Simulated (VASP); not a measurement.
**V$_{3}$Ge (space group Pm-3n): computed properties**

All values below come from PBEsol GGA, VASP's PBE PAW potentials (set 64) (plane waves; VASP).

```json
{
  "space_group": "Pm-3n (223)",
  "cell": "a = b = c = 4.6968 Å, α = β = γ = 90.00°",
  "volume_per_atom": "12.95 Å³/atom",
  "band gap (over mesh and band path)": "none (metal, semimetal or under 0.01 eV)",
  "cell_moment": "1.23 μB (ferromagnetic run, 7×7×7 k-mesh)",
  "density": "7.23 g/cm³"
}
```

```xyz
8
Lattice="4.6968 0.0000 0.0000 0.0000 4.6968 0.0000 0.0000 0.0000 4.6968" Properties=species:S:1:pos:R:3 pbc="T T T"
Ge     0.0000     0.0000     0.0000
Ge     2.3484     2.3484     2.3484
V      1.1742     0.0000     2.3484
V      2.3484     3.5226     0.0000
V      3.5226     0.0000     2.3484
V      2.3484     1.1742     0.0000
V      0.0000     2.3484     3.5226
V      0.0000     2.3484     1.1742
```
Starting moments (μB, in the order of the record's atoms Ge Ge V V V V V V): 0.0 0.0 0.1 0.1 0.1 0.1 0.1 0.1.

The structure comes from a measured V3Ge entry (Pm-3n) of the Crystallography Open Database, whose conditions weren't checked. It was relaxed first. Real V3Ge is a superconductor without magnetic order, so the weak ferromagnetism found here isn't a property of the material. Such a small moment can depend on the functional and the k-mesh, and no denser mesh was compared. Symmetry was kept, so distortions that lower it aren't found.
